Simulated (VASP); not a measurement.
Computed with PBEsol GGA, VASP's PBE PAW potentials (set 64) (plane waves; VASP).

A VASP calculation is set up with these files.

**INCAR**
```
SYSTEM = Ge2Pt
PREC = Accurate; ENCUT = 300; LREAL = F
LASPH = T
EDIFF = 1E-6; NELM = 100; ALGO = Normal
LMAXMIX = 6
ISMEAR = -1; SIGMA = 0.05
GGA = PS
ISIF = 2
LWAVE = F; LCHARG = F
```

KPOINTS:
```
Regular mesh
0
Gamma
3 3 6
0 0 0
```

**POSCAR**
```
Ge2Pt
5.741120
  1.0000000000   0.0000000000   0.0000000000
  0.0000000000   1.0836962126   0.0000000000
  0.0000000000   0.0000000000   0.5205883173
Ge Pt
4 2
Cart
  0.8303900000   0.4044354265   0.0000000000
  0.1696100000   0.6792607860   0.0000000000
  0.3303900000   0.1374126798   0.2602941586
  0.6696100000   0.9462835328   0.2602941586
  0.0000000000   0.0000000000   0.0000000000
  0.5000000000   0.5418481063   0.2602941586
```

POTCAR, in this order: Ge_d Pt (PBE.64 set). Program: vasp_std.

What VASP printed:

File OUTCAR:
```
 ion  position               nearest neighbor table
   1  0.830  0.373  0.000-   2 2.51   5 2.52   6 2.54   6 2.54
   2  0.170  0.627  0.000-   1 2.51   5 2.52   6 2.54   6 2.54
   3  0.330  0.127  0.500-   4 2.51   6 2.52   5 2.54   5 2.54
   4  0.670  0.873  0.500-   3 2.51   6 2.52   5 2.54   5 2.54
   5  0.000  0.000  0.000-   1 2.52   2 2.52   3 2.54   4 2.54   3 2.54   4 2.54
   6  0.500  0.500  0.500-   3 2.52   4 2.52   1 2.54   2 2.54   1 2.54   2 2.54
  LATTYP: Found a simple orthorhombic cell.
 ALAT       =     2.9887600000
 B/A-ratio  =     1.9209036524
 C/A-ratio  =     2.0816760128
 Subroutine PRICEL returns:
 Original cell was already a primitive cell.
 Subroutine GETGRP returns: Found  8 space group operations
The static configuration has the point symmetry C_2h.
 The point group associated with its full space group is D_2h.
The dynamic configuration has the point symmetry C_2h.
 Subroutine INISYM returns: Found  8 space group operations
 Subroutine IBZKPT returns following result:
 Found     16 irreducible k-points:

 Following reciprocal coordinates:
            Coordinates               Weight
  0.000000  0.000000  0.000000      1.000000
  0.333333  0.000000  0.000000      2.000000
  0.000000  0.333333  0.000000      2.000000
  0.333333  0.333333  0.000000      4.000000
  0.000000  0.000000  0.166667      2.000000
  0.333333  0.000000  0.166667      4.000000
  0.000000  0.333333  0.166667      4.000000
  0.333333  0.333333  0.166667      8.000000
  0.000000  0.000000  0.333333      2.000000
  0.333333  0.000000  0.333333      4.000000
  0.000000  0.333333  0.333333      4.000000
  0.333333  0.333333  0.333333      8.000000
  0.000000  0.000000  0.500000      1.000000
  0.333333  0.000000  0.500000      2.000000
  0.000000  0.333333  0.500000      2.000000
  0.333333  0.333333  0.500000      4.000000
   k-points           NKPTS =     16   k-points in BZ     NKDIM =     16   number of bands    NBANDS=     45
...
```

OSZICAR:
```
       N       E                     dE             d eps       ncg     rms          rms(c)
DAV:   1     0.686528820538E+03    0.68653E+03   -0.25767E+04  1790   0.326E+03
DAV:   2     0.784395291009E+02   -0.60809E+03   -0.59076E+03  1448   0.777E+02
DAV:   3    -0.312107330551E+02   -0.10965E+03   -0.10641E+03  1569   0.191E+02
DAV:   4    -0.375683143575E+02   -0.63576E+01   -0.62708E+01  1713   0.530E+01
DAV:   5    -0.377000746640E+02   -0.13176E+00   -0.13157E+00  1626   0.789E+00    0.153E+01
DAV:   6    -0.367496548416E+02    0.95042E+00   -0.15079E+01  1736   0.151E+01    0.884E+00
DAV:   7    -0.361100655941E+02    0.63959E+00   -0.23482E+00  1538   0.951E+00    0.390E+00
DAV:   8    -0.360631360580E+02    0.46930E-01   -0.34420E-01  1723   0.337E+00    0.128E+00
DAV:   9    -0.360402947254E+02    0.22841E-01   -0.97170E-02  1656   0.201E+00    0.332E-01
DAV:  10    -0.360402480855E+02    0.46640E-04   -0.65202E-03  1742   0.639E-01    0.999E-02
DAV:  11    -0.360401817043E+02    0.66381E-04   -0.84378E-04  1649   0.165E-01    0.337E-02
DAV:  12    -0.360401749912E+02    0.67131E-05   -0.82224E-05  1795   0.822E-02    0.109E-02
DAV:  13    -0.360401734762E+02    0.15150E-05   -0.77730E-06  1507   0.185E-02    0.445E-03
DAV:  14    -0.360401731103E+02    0.36586E-06   -0.99991E-07   925   0.122E-02
   1 F= -.36040173E+02 E0= -.36034882E+02  d E =-.105831E-01
```

### OUTCAR
```
------------------------ aborting loop because EDIFF is reached ----------------------------------------
  FORCE on cell =-STRESS in cart. coord.  units (eV):
  Direction    XX          YY          ZZ          XY          YZ          ZX
  --------------------------------------------------------------------------------------
  Total       -1.8552996     -2.2037411     -2.4479230     -0.0000000      0.0000000      0.0000000
  in kB      -27.8440740    -33.0734349    -36.7380824     -0.0000000      0.0000000      0.0000000
  external PRESSURE =     -32.5518638 kB  Pullay stress =       0.0000000 kB
  volume of cell :      106.76
      direct lattice vectors                 reciprocal lattice vectors
     5.741120000  0.000000000  0.000000000     0.174182041  0.000000000  0.000000000
     0.000000000  6.221630000  0.000000000     0.000000000  0.160729584  0.000000000
     0.000000000  0.000000000  2.988760000     0.000000000  0.000000000  0.334586919
  FREE ENERGIE OF THE ION-ELECTRON SYSTEM (eV)
  ---------------------------------------------------
  free  energy   TOTEN  =       -36.0401731103 eV

  energy  without entropy=      -36.0295900418  energy(sigma->0) =      -36.03488158
```
(Selected blocks of OUTCAR.)

At this cut-off the stress carries a Pulay error, which pulls relaxed volumes low.

The structure comes from a computed database's Ge2Pt entry (Pnnm); how it stands against other phases isn't given here. The cell was not relaxed at this level. The k-mesh is coarse (spacing up to 0.36 per Å, 2π included), so the numbers may not be converged in it. The run is one of a series of settings (GGA = PS, POTCAR Ge_d Pt (PBE.64 set) against the base run), some of them coarse on purpose.
